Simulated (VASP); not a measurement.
# B14As11 in VASP: further runs, part 2 of 2

VASP 6.6.1.

## 4. Single point, PBE

Input file INCAR:

```
  PREC = Accurate
  ENCUT = 520
  EDIFF = 1E-7
  ISMEAR = -1
  SIGMA = 0.2482
  LREAL = Auto
  LASPH = T
  NELM = 60
  ALGO = Normal
  ISIF = 2
  LWAVE = F
  LCHARG = F
  GGA = PE
  NBANDS = 66
  ISYM = 0
```

Input file KPOINTS:

```
Automatic mesh
0
Gamma
  1 1 1
  0.25 0.25 0.25
```

Input file POSCAR:

```
B14As11
1.0
    7.1768880000     -0.1572900000      0.0453350000
   -0.1572900000      7.2646500000      0.0165920000
    0.0453350000      0.0165920000      7.6326130000
B As
14 11
Direct
    0.6300317401      0.7706242761      0.1659260483
    0.8299994036      0.1982302603      0.8251655024
    0.8697629553      0.2006101436      0.0249840746
    0.0029731772      0.0151259455      0.2307709354
    0.8116467536      0.8885076164      0.1814164921
    0.4497903116      1.0412816431      0.0385022549
    0.3787036008      0.8977913568      0.8808045578
    0.6094455598      0.9430457655      0.8826104206
    0.5076846959      0.3990316681      0.6992718458
    0.5121445735      0.4625038985      0.9121428089
    0.4759110066      0.7531277556      0.0004515726
    0.7924607103      0.7790218366      0.4082184258
    0.6846598590      0.0123815559      0.0612632280
    0.6703664000      0.6186946199      0.9752929381
    0.8970549732      0.7914129585      0.6423353167
    0.1626213457      0.6036532217      0.9726575613
    0.8470778414      0.4776843889      0.1877397671
    0.2415143658      0.8653688710      0.5834634542
    0.6484117332      0.1193578535      0.6702417466
    0.0823299728     -0.0131365281     -0.0447830210
    0.4939845042      0.2524626057      0.2136182396
    0.2660107349      0.2933435159      0.8211701874
    0.5064772570      0.7066387569      0.4458511526
    0.7449764881      0.4804953625      0.7284062629
    0.1476392007      0.1595878816      0.4014022321
```

Potentials or basis: VASP PAW PBE potentials, release 64 (B, As).

The run is started by

```sh
cat potpaw_PBE.64/B/POTCAR potpaw_PBE.64/As/POTCAR > POTCAR
mpirun -np 1 vasp_std > vasp.out
```

OUTCAR:

```text
PREC = Accurate
   ENCUT = 520
   EDIFF = 1E-7
   ISMEAR = -1
   LREAL = Auto
   LASPH = T
   NELM = 60
   ISIF = 2
   GGA = PE
   ISYM = 0

 ion  position               nearest neighbor table
   1  0.630  0.771  0.166-   5 1.53  11 1.69  14 1.86  13 1.95  23 2.34
   2  0.830  0.198  0.825-   3 1.56  19 1.85  24 2.29
   3  0.870  0.201  0.025-   2 1.56  13 1.88  20 2.28  17 2.38
   4  0.003  0.015  0.231-   5 1.67  25 1.96  20 2.19
   5  0.812  0.889  0.181-   1 1.53  13 1.60   4 1.67  12 1.90
   6  0.450  0.041  0.039-   7 1.67  13 1.72   8 1.81  21 2.06  11 2.13
   7  0.379  0.898  0.881-  11 1.58   6 1.67   8 1.67  20 2.32  18 2.49
   8  0.609  0.943  0.883-  13 1.55   7 1.67   6 1.81  11 1.87  19 2.07
   9  0.508  0.399  0.699-  10 1.69  24 1.80  22 2.07  19 2.32
  10  0.512  0.463  0.912-  14 1.65   9 1.69  24 2.17  22 2.23
  11  0.476  0.753  0.000-   7 1.58   1 1.69  14 1.75   8 1.87   6 2.13  16 2.47
  12  0.792  0.779  0.408-   5 1.90  15 1.95  23 2.11
  13  0.685  0.012  0.061-   8 1.55   5 1.60   6 1.72   3 1.88   1 1.95  21 2.54
  14  0.670  0.619  0.975-  10 1.65  11 1.75   1 1.86  24 2.21  17 2.33
  15  0.897  0.791  0.642-  12 1.95  18 2.54  24 2.55
  16  0.163  0.604  0.973-  11 2.47  22 2.67  20 2.87  17 2.89
  17  0.847  0.478  0.188-  14 2.33   3 2.38  16 2.89
  18  0.242  0.865  0.583-  23 2.49   7 2.49  15 2.54  25 2.66
  19  0.648  0.119  0.670-   2 1.85   8 2.07   9 2.32  24 2.72
  20  0.082  0.987  0.955-   4 2.19   3 2.28   7 2.32  22 2.73  16 2.87
  21  0.494  0.252  0.214-   6 2.06  13 2.54  25 2.91
  22  0.266  0.293  0.821-   9 2.07  10 2.23  16 2.67  20 2.73
  23  0.506  0.707  0.446-  12 2.11   1 2.34  18 2.49
  24  0.745  0.480  0.728-   9 1.80  10 2.17  14 2.21   2 2.29  15 2.55  19 2.72
  25  0.148  0.160  0.401-   4 1.96  18 2.66  21 2.91

IMPORTANT INFORMATION: All symmetrisations will be switched off!
NOSYMM: (Re-)initialisation of all symmetry stuff for point group C_1.

----------------------------------------------------------------------------------------

                                     Primitive cell

  volume of cell :     397.7400

  direct lattice vectors                    reciprocal lattice vectors
     7.176888000 -0.157290000  0.045335000     0.139407623  0.003020279 -0.000834597
[... 137 lines left out ...]
   LEPSILON=     F    determine dielectric tensor
   LRPA    =     F    only Hartree local field effects (RPA)
 non-spin polarized calculation
  energy-cutoff  :      520.00
  volume of cell :      397.74
 maximum number of plane-waves:     10709
 NGX is ok and might be reduce to    54
   NGX = 27   NGY = 27   NGZ = 29

 number of electron      96.9999996 magnetization

 Free energy of the ion-electron system (eV)
  ---------------------------------------------------
  ext. energy  EPLUGINS =         0.00000000
  ---------------------------------------------------
  free energy    TOTEN  =      -124.37613611 eV

  energy without entropy =     -122.72298536  energy(sigma->0) =     -123.54956073

 E-fermi :   3.9706     XC(G=0):  -9.6320

 val. band max:        3.7072508467   @ k =   0.2500   0.2500   0.2500
 cond. band min:       3.9884917730   @ k =   0.2500   0.2500   0.2500
 fundamental gap:      0.2812409263
 Fermi energy:         3.9705893312

 k-point     1 :       0.2500    0.2500    0.2500
  band No.  band energies     occupation
      1     -11.1045      2.00000
      2     -10.4032      2.00000
      3      -9.4620      2.00000
      4      -9.0282      2.00000
      5      -8.3217      2.00000
      6      -8.1746      2.00000
[... 52 lines left out ...]
     59       6.3665      0.00013
     60       6.4652      0.00009
 [bands above 60 left out]

------------------------ aborting loop because EDIFF is reached ----------------------------------------

  FORCE on cell =-STRESS in cart. coord.  units (eV):
  Direction    XX          YY          ZZ          XY          YZ          ZX
  --------------------------------------------------------------------------------------
  -------------------------------------------------------------------------------------
  Total       21.1042527      3.9778136      2.9216118      3.9692209      1.4579312      8.8600319
  in kB       85.0122088     16.0234398     11.7688447     15.9888268      5.8728425     35.6900048
  external PRESSURE =      37.6014978 kB  Pullay stress =       0.0000000 kB

 VOLUME and BASIS-vectors are now :
 -----------------------------------------------------------------------------
  energy-cutoff  :      520.00
  volume of cell :      397.74
      direct lattice vectors                 reciprocal lattice vectors
     7.176888000 -0.157290000  0.045335000     0.139407623  0.003020279 -0.000834597
    -0.157290000  7.264650000  0.016592000     0.003020279  0.137718999 -0.000317317
     0.045335000  0.016592000  7.632613000    -0.000834597 -0.000317317  0.131022377

 POSITION                                       TOTAL-FORCE (eV/Angst)
 -----------------------------------------------------------------------------------
      4.40798      5.50197      1.30780        -1.938264     -0.791960      0.051524
      5.96304      1.32321      6.33909         1.498396      1.537188      0.870197
      6.21177      1.32097      0.23345         0.268103      0.299175      2.757924
      0.02942      0.11325      1.76177        -0.684088     -0.131690     -1.870524
      5.69357      6.33004      1.43622         4.205116      0.815567      3.642110
      3.22335      0.22979      0.31495         0.497589     -0.203517     -0.475578
[... 17 lines left out ...]
      5.30406      3.38554      5.60139         5.195891      1.839388      1.068053
      1.05269      1.14279      3.07309         1.094849      0.452756      0.303160
 -----------------------------------------------------------------------------------
    total drift:                               -0.002993     -0.013822     -0.028345

  FREE ENERGIE OF THE ION-ELECTRON SYSTEM (eV)
  ---------------------------------------------------
  free  energy   TOTEN  =      -124.3761361074 eV

  energy  without entropy=     -122.7229853625  energy(sigma->0) =     -123.54956073
```

OSZICAR:

```text
N       E                     dE             d eps       ncg     rms          rms(c)
DAV:   1     0.384442858747E+03    0.38444E+03   -0.39735E+04   132   0.125E+03
DAV:   2    -0.100976302900E+03   -0.48542E+03   -0.46067E+03   158   0.216E+02
DAV:   3    -0.140749398445E+03   -0.39773E+02   -0.38435E+02   160   0.593E+01
DAV:   4    -0.142166150650E+03   -0.14168E+01   -0.14013E+01   168   0.105E+01
DAV:   5    -0.142212499889E+03   -0.46349E-01   -0.46254E-01   176   0.185E+00    0.193E+01
DAV:   6    -0.124145337423E+03    0.18067E+02   -0.70046E+01   182   0.325E+01    0.937E+00
DAV:   7    -0.124575066429E+03   -0.42973E+00   -0.21017E+01   160   0.129E+01    0.558E+00
DAV:   8    -0.124399543059E+03    0.17552E+00   -0.20995E+00   168   0.496E+00    0.241E+00
DAV:   9    -0.124370723663E+03    0.28819E-01   -0.43970E-01   160   0.230E+00    0.778E-01
DAV:  10    -0.124374892718E+03   -0.41691E-02   -0.42453E-02   160   0.641E-01    0.305E-01
DAV:  11    -0.124375613901E+03   -0.72118E-03   -0.41618E-03   160   0.212E-01    0.991E-02
DAV:  12    -0.124375985180E+03   -0.37128E-03   -0.77509E-04   168   0.891E-02    0.387E-02
DAV:  13    -0.124376092961E+03   -0.10778E-03   -0.12853E-04   160   0.391E-02    0.177E-02
DAV:  14    -0.124376125487E+03   -0.32527E-04   -0.38559E-05   152   0.200E-02    0.719E-03
DAV:  15    -0.124376134268E+03   -0.87807E-05   -0.10083E-05   160   0.101E-02    0.330E-03
DAV:  16    -0.124376135821E+03   -0.15527E-05   -0.21392E-06   152   0.451E-03    0.159E-03
DAV:  17    -0.124376136046E+03   -0.22498E-06   -0.34897E-07   136   0.186E-03    0.540E-04
DAV:  18    -0.124376136107E+03   -0.61771E-07   -0.80051E-08    96   0.899E-04
   1 F= -.12437614E+03 E0= -.12354956E+03  d E =-.165315E+01
```

stdout:

```text
POSCAR found type information on POSCAR B As
 POSCAR found :  2 types and      25 ions
 scaLAPACK will be used
 LDA part: xc-table for (Slater+PW92), standard interpolation
 POSCAR, INCAR and KPOINTS ok, starting setup
 FFT: planning ... GRIDC
 FFT: planning ... GRID_SOFT
 FFT: planning ... GRID
 WAVECAR not read
 entering main loop
```

Wall time 1.9 min (1 thread of Intel Xeon 8259CL, shared host); peak memory 0.39 GiB.

Results:

```
Free energy            : -124.3761 eV
Pressure               : 3.8 GPa
Largest force          : 5.623 eV/Å
Band gap on the k mesh : zero (an odd number of electrons rules out a gap without spin polarisation)
```

Forces in eV/Å, atoms in the order of the input:
```
B   -1.938 -0.792  0.052
B    1.498  1.537  0.870
B    0.268  0.299  2.758
B   -0.684 -0.132 -1.871
B    4.205  0.816  3.642
B    0.498 -0.204 -0.476
B   -2.421  1.172 -1.923
B   -2.274 -0.257 -1.940
B   -4.430 -2.250 -0.929
B   -0.834  0.228  1.306
B    0.408 -2.882  0.378
B   -1.142  0.411 -1.901
B    1.196  2.045  1.656
B   -0.281 -0.777  1.826
As   0.538  0.477  0.209
As   0.211 -0.102  0.259
As   0.387 -0.497 -1.263
As   0.597  0.775  0.644
As  -1.682 -1.524 -3.271
As  -0.315 -0.514  0.333
As  -0.868 -0.525 -0.378
As   0.353  1.757 -0.387
As   0.420 -1.355 -0.966
As   5.196  1.839  1.068
As   1.095  0.453  0.303
```

Stress tensor (GPa, compression positive):
```
8.50 1.60 3.57
1.60 1.60 0.59
3.57 0.59 1.18
```

Caveat: the k points lie up to 0.88 Å⁻¹ apart, too coarse for converged energies and pressures of a metal; the atoms stand as in a frame of molecular dynamics.

## 5. Single point, PBE

Input file INCAR:

```
  ALGO = Normal
  EDIFF = 1E-6
  ENCUT = 520
  GGA = PE
  ISIF = 2
  ISMEAR = -1
  ISYM = 0
  LASPH = True
  LCHARG = True
  LELF = True
  LREAL = Auto
  LVHAR = True
  LWAVE = False
  NBANDS = 66
  NELM = 60
  PREC = Accurate
  SIGMA = 0.2482
```

KPOINTS is that of step 4.

Input file POSCAR:

```
B14As11
1.0
    7.1768880000     -0.1572900000      0.0453350000
   -0.1572900000      7.2646500000      0.0165920000
    0.0453350000      0.0165920000      7.6326130000
B As
14 11
Direct
    0.6446867667      0.7795327098      0.1701109592
    0.7937225111      0.1973009709      0.9075527571
    0.9365914544      0.2699595410      0.0647836406
    0.0367606237      0.0522980475      0.1966048492
    0.8256195119      0.9477944673      0.2060400198
    0.5044843041      1.1243472148     -0.0419273144
    0.3562016173      0.9074572399      1.0354215613
    0.5794957219      0.9294604559      0.8626434949
    0.5354582407      0.3527629677      0.7696319671
    0.3845797020      0.4927722630      1.0357714982
    0.5068755062      0.7209283246      0.0248611001
    0.7735155973      0.7764976925      0.3961732398
    0.7211482777      0.0755071763      0.0681174229
    0.6267044712      0.5424056908      1.0516420468
    0.8865757500      0.7761948723      0.6308112914
    0.1364269781      0.6113565534      0.9870548205
    0.8838907166      0.4836152677      0.2090475005
    0.2077721939      0.8746234187      0.5828995779
    0.6685416248      0.1580278378      0.6505533122
    0.0940818507     -0.0549612198     -0.0368756131
    0.4940974264      0.3002585524      0.1954731890
    0.2796300827      0.3093363280      0.8315369143
    0.5085901100      0.6586071185      0.4514184668
    0.7620519933      0.5022669281      0.6927265617
    0.1537806431      0.1609276846      0.3847548988
```

The run is started by

```sh
cat potpaw_PBE.64/B/POTCAR potpaw_PBE.64/As/POTCAR > POTCAR
mpirun -np 1 vasp_std > vasp.out
```

It took 2 min on 1 thread of Intel Xeon 8259CL, shared host; peak memory 0.39 GiB.

It converged, with:

```yaml
Free_energy: -124.2250 eV
Pressure: 3.9 GPa
Largest_force: 4.330 eV/Å
Band_gap_on_the_k_mesh: zero (an odd number of electrons rules out a gap without spin polarisation)
```

Forces on the atoms (eV/Å):
```
B    2.963  0.983  3.000
B   -0.163  0.788 -2.605
B   -0.031 -3.004 -0.754
B   -2.041  0.730 -1.304
B   -0.660 -2.082  2.048
B   -0.654  0.047  0.590
B    3.243  0.137 -1.185
B   -0.410 -0.266  1.445
B    0.058  0.362  0.848
B    0.576  0.483 -0.648
B   -2.823  1.495 -2.819
B   -1.259  1.393 -2.901
B   -1.386 -0.928  0.359
B    1.264 -0.031  0.244
As   0.953  3.909 -0.683
As  -0.906 -0.528  0.250
As  -0.938  1.205  0.571
As   1.614  0.443 -0.402
As   1.083 -2.336 -0.479
As  -0.763  0.344 -0.602
As  -0.336 -0.555  2.007
As  -0.335 -0.245 -0.050
As  -0.130 -0.472 -0.093
As  -0.816 -2.584  0.684
As   1.897  0.713  2.476
```

Stress tensor (GPa, compression positive):
```
 3.59 -0.88 -1.06
-0.88  5.05  2.56
-1.06  2.56  3.21
```

Levels at points of the mesh, in eV from the Fermi level:
```tsv
k point	band 45	band 46	band 47	band 48	band 49	band 50	band 51	band 52	band 53	band 54
(0.25, 0.25, 0.25)	-0.75	-0.53	-0.36	-0.22	-0.08	0.15	0.45	0.74	1.01	1.32
```

Caveat: the k points lie up to 0.88 Å⁻¹ apart, too coarse for converged energies and pressures of a metal; the atoms stand as in a frame of molecular dynamics.

## 6. Single point, PBE

Input file INCAR:

```
ALGO     = Normal         # electronic algorithm
EDIFF    = 1E-7           # SCF threshold, eV
ENCUT    = 520            # plane-wave cutoff, eV
GGA      = PE             # functional
ISIF     = 2              # what is computed and relaxed
ISMEAR   = -1             # smearing method
ISYM     = 0            
LASPH    = True           # aspherical terms in the spheres
LCHARG   = False          # write CHGCAR
LREAL    = Auto         
LWAVE    = False          # write WAVECAR
NBANDS   = 66             # bands
NELM     = 80             # most SCF steps
PREC     = Accurate       # precision mode
SIGMA    = 0.1379         # smearing width, eV
```

KPOINTS is that of step 5.

Input file POSCAR:

```
B14As11
1.0
    7.1768880000     -0.1572900000      0.0453350000
   -0.1572900000      7.2646500000      0.0165920000
    0.0453350000      0.0165920000      7.6326130000
B As
14 11
Direct
    0.5994688625      0.8284293597      0.2023330384
    0.7726274288      0.1979489057      0.9156250379
    0.9892716766      0.2152246817      0.0157641113
   -0.0590081811      0.0738296357      0.1829882053
    0.7753430564      0.9627005241      0.2425474337
    0.4636748306      0.1082550695      0.9573422802
    0.3834107895      0.8982467837      0.0505777459
    0.5921548061      0.9238368866      0.8677309278
    0.6491051048      0.4287251342      0.8681711509
    0.4797478453      0.5105037091      0.0035419527
    0.5240996111      0.7213528802      0.0069567600
    0.6913841861      0.8421290010      0.4016014560
    0.6690038627      0.0316034853      0.0806025859
    0.6890422619      0.5542248692      0.0561572518
    0.8957506807      0.8025256470      0.6226303675
    0.1346105378      0.6188389185      0.9560476413
    0.8874641822      0.4942684561      0.2117226314
    0.2406502378      0.8685373975      0.5824295492
    0.6564164603      0.1168624058      0.6881189153
    0.0605661371      0.9400756103      0.9235273031
    0.4778650750      0.2744318855      0.2096673332
    0.2801483154      0.3183456520      0.8572075494
    0.5078748792      0.6579481668      0.4694726192
    0.7649525040      0.4951656334      0.6658245466
    0.1524015161      0.1251624933      0.3873871479
```

Potentials or basis: VASP PAW PBE potentials, release 64 (B, As).

The run is started by

```sh
cat potpaw_PBE.64/B/POTCAR potpaw_PBE.64/As/POTCAR > POTCAR
mpirun -np 1 vasp_std > vasp.out
```

Wall time 2.1 min (1 thread of Intel Xeon 8259CL, shared host); peak memory 0.39 GiB.

Results (log left out):

| Item | Value |
| --- | --- |
| Free energy | -126.2880 eV |
| Pressure | 3.9 GPa |
| Largest force | 5.291 eV/Å |
| Band gap on the k mesh | zero (an odd number of electrons rules out a gap without spin polarisation) |

Forces on the atoms (eV/Å):
```
B   -1.141 -0.153 -1.189
B    0.522  0.546  0.666
B   -0.771  0.718 -0.617
B    4.302  2.096 -0.374
B   -1.507 -1.785  2.726
B   -0.455 -0.419  0.840
B    0.941  0.114 -1.119
B   -1.362 -0.730  2.260
B   -1.023 -1.756  3.426
B   -2.741 -4.363 -1.203
B    0.567  2.871 -0.068
B    1.843  0.329  1.489
B   -0.948  1.977 -2.028
B    0.366  0.893 -0.068
As  -0.391  0.832 -0.618
As  -0.677  0.153  1.432
As   1.465 -0.425  0.259
As   0.308  0.177 -0.689
As  -0.705 -0.598 -1.692
As   0.349  0.342  0.487
As  -0.053  0.553 -0.146
As   0.804 -0.759  0.320
As  -1.726 -1.628  0.322
As   1.650  0.674 -3.807
As   0.382  0.341 -0.607
```

Stress tensor (GPa, compression positive):
```
 1.82  1.32 -0.44
 1.32  5.67 -0.67
-0.44 -0.67  4.07
```

Levels at points of the mesh, in eV from the Fermi level:
```tsv
k point	band 44	band 45	band 46	band 47	band 48	band 49	band 50	band 51	band 52	band 53
(0.25, 0.25, 0.25)	-1.38	-1.24	-0.83	-0.55	-0.22	0.05	0.23	0.30	0.67	0.95
```

Caveat: the k points lie up to 0.88 Å⁻¹ apart, too coarse for converged energies and pressures of a metal; the atoms stand as in a frame of molecular dynamics.

## 7. Overview

| cell | smearing | gap on the mesh (eV) | pressure (GPa) | largest force (eV/Å) |
| --- | --- | --- | --- | --- |
| as given, atomic positions A | fermi-dirac 0.3447 eV | none | 6.0 | 7.82 |
| as given, atomic positions B | fermi-dirac 0.2482 eV | none | 2.6 | 6.62 |
| as given, atomic positions C | fermi-dirac 0.2482 eV | none | 3.8 | 5.62 |
| as given, atomic positions D | fermi-dirac 0.2482 eV | none | 3.9 | 4.33 |
| as given, atomic positions E | fermi-dirac 0.1379 eV | none | 3.9 | 5.29 |

Alike in all rows: task single point; level PBE; potentials or basis VASP PAW PBE potentials, release 64 (B, As); no spin polarisation; k mesh 1 × 1 × 1, shifted; cutoff (eV) 520.

Caveats: all runs use coarse meshes; the atoms stand as in a frame of molecular dynamics; so wide a smearing shifts energies and pressures (at least some runs).

Total energies depend on the potentials used, so only differences within one code and one set of settings carry meaning.
